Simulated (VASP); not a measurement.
Given:

```yaml
crystal:
  lattice:
    - [0.00000, 2.18577, 2.18577]
    - [2.18577, 0.00000, 2.18577]
    - [2.18577, 2.18577, 0.00000]
  atoms:
    - { symbol: O, position: [0.00000, 0.00000, 0.00000], spin: 0.1 }
    - { symbol: V, position: [0.50000, 0.50000, 0.50000], spin: 2.6 }
```

All values below come from r2SCAN meta-GGA, VASP's PBE PAW potentials (set 64) (plane waves; VASP). Numerical set-up: 520 eV cut-off, 16×16×16 Γ-centred mesh, tetrahedra with Blöchl corrections, potentials O V_sv.

The moments were started parallel, and other spin orders were not tried in this run.

Question: Tabulate the total density of states (states/eV per cell) against energy (eV; zero at the valence-band maximum or, without a gap, the Fermi level).

Answer: 
```
E (eV) | DOS (states/eV)
    -9.98 |  0.00
    -9.62 |  0.00
    -9.26 |  0.01
    -8.90 | ## 0.19
    -8.66 | ### 0.31
    -8.30 | ######## 0.89
    -7.94 | ############# 1.40
    -7.58 | ############### 1.63
    -7.22 | ############# 1.38
    -6.86 | ############## 1.50
    -6.50 | ############################## 3.27
    -6.14 | ########################### 3.00
    -5.90 | ################### 2.12
    -5.54 | ######### 1.00
    -5.18 | #### 0.39
    -4.82 | # 0.06
    -4.46 |  0.00
    -4.10 |  0.00
    -3.74 |  0.01
    -3.38 | # 0.08
    -3.14 | # 0.13
    -2.78 | ## 0.20
    -2.42 | ### 0.30
    -2.06 | #### 0.47
    -1.70 | ###### 0.62
    -1.34 | ######## 0.83
    -0.98 | ######### 1.00
    -0.62 | ################ 1.73
    -0.38 | ######################## 2.61
    -0.02 | ################ 1.73
     0.34 | # 0.14
     0.70 | ## 0.21
     1.06 | #### 0.47
     1.42 | ####### 0.75
     1.78 | ############# 1.46
     2.14 | ################## 1.94
     2.38 | ############### 1.68
     2.74 | ################# 1.83
     3.10 | ######################### 2.73
     3.46 | ########################### 2.91
```
Within 2 eV below the Fermi level the largest weight inside VASP's projection spheres is V d.

The structure comes from a measured VO entry (Fm-3m) of the Crystallography Open Database, whose conditions weren't checked. It was relaxed first, which changed the volume by +24 %.
